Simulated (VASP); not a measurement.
A convergence study with VASP on Tm (hcp): a few settings are varied, all else stays as given below, so the limit is that of these other settings. The cell's lengths are 1 % over those of the tabulated start and one atom is moved, so it is off equilibrium.

```yaml
crystal:
  lattice:
    - [1.78770, -3.09639, 0.00000]
    - [1.78770, 3.09639, 0.00000]
    - [0.00000, 0.00000, 5.60550]
  atoms:
    - { symbol: Tm, position: [0.33333, 0.66667, 0.25000] }
    - { symbol: Tm, position: [0.68362, 0.35028, 0.75000] }
```

Calculation: PBE GGA, VASP's PBE PAW potentials (set 64) (plane waves; VASP). The last row used: 550 eV cut-off, 10×10×6 Γ-centred mesh, first-order Methfessel-Paxton smearing of 0.10 eV, potentials Tm_3.

The 4f electrons are frozen in the core of the lanthanide potential, so the 4f levels and their magnetism are missing.

| setting | E (eV/atom) | pressure (GPa) | largest force (eV/Å) | electronic steps |
|---|---|---|---|---|
| ALGO = Normal, EDIFF = 1E-2 | -4.4696 | -5.49 | 0.103 | 6 |
| ALGO = Normal, EDIFF = 1E-3 | -4.4752 | -0.80 | 0.101 | 8 |
| ALGO = Normal, EDIFF = 1E-4 | -4.4752 | -1.08 | 0.101 | 9 |
| ALGO = Normal, EDIFF = 1E-5 | -4.4752 | -1.03 | 0.101 | 10 |
| ALGO = Normal, EDIFF = 1E-6 | -4.4752 | -1.07 | 0.101 | 11 |
| ALGO = Normal, EDIFF = 1E-7 | -4.4752 | -1.08 | 0.101 | 13 |
| ALGO = Normal, EDIFF = 1E-8 | -4.4752 | -1.08 | 0.101 | 14 |
| ALGO = Normal, EDIFF = 1E-9 | -4.4752 | -1.08 | 0.101 | 17 |
| ALGO = Fast, EDIFF = 1E-2 | -4.4693 | -6.00 | 0.104 | 6 |
| ALGO = Fast, EDIFF = 1E-3 | -4.4753 | -0.54 | 0.101 | 8 |
| ALGO = Fast, EDIFF = 1E-4 | -4.4752 | -1.08 | 0.101 | 10 |
| ALGO = Fast, EDIFF = 1E-5 | -4.4752 | -1.07 | 0.101 | 11 |
| ALGO = Fast, EDIFF = 1E-6 | -4.4752 | -1.09 | 0.101 | 12 |
| ALGO = Fast, EDIFF = 1E-7 | -4.4752 | -1.08 | 0.101 | 14 |
| ALGO = Fast, EDIFF = 1E-8 | -4.4752 | -1.08 | 0.101 | 16 |
| ALGO = Fast, EDIFF = 1E-9 | -4.4752 | -1.08 | 0.101 | 20 |
| ALGO = All, EDIFF = 1E-2 | -4.4742 | -0.74 | 0.093 | 8 |
| ALGO = All, EDIFF = 1E-3 | -4.4751 | -1.05 | 0.070 | 10 |
| ALGO = All, EDIFF = 1E-4 | -4.4752 | -1.06 | 0.097 | 12 |
| ALGO = All, EDIFF = 1E-5 | -4.4752 | -1.09 | 0.103 | 14 |
| ALGO = All, EDIFF = 1E-6 | -4.4752 | -1.08 | 0.102 | 16 |
| ALGO = All, EDIFF = 1E-7 | -4.4752 | -1.08 | 0.102 | 19 |
| ALGO = All, EDIFF = 1E-8 | -4.4752 | -1.08 | 0.101 | 21 |
| ALGO = All, EDIFF = 1E-9 | -4.4752 | -1.08 | 0.101 | 25 |

Left out are rungs that failed or repeat a setting and relaxations that didn't move; long series are thinned to 24 rows.

The material is Tm metal in the hcp structure. The cell was not relaxed at this level, it is distorted from the ideal structure.
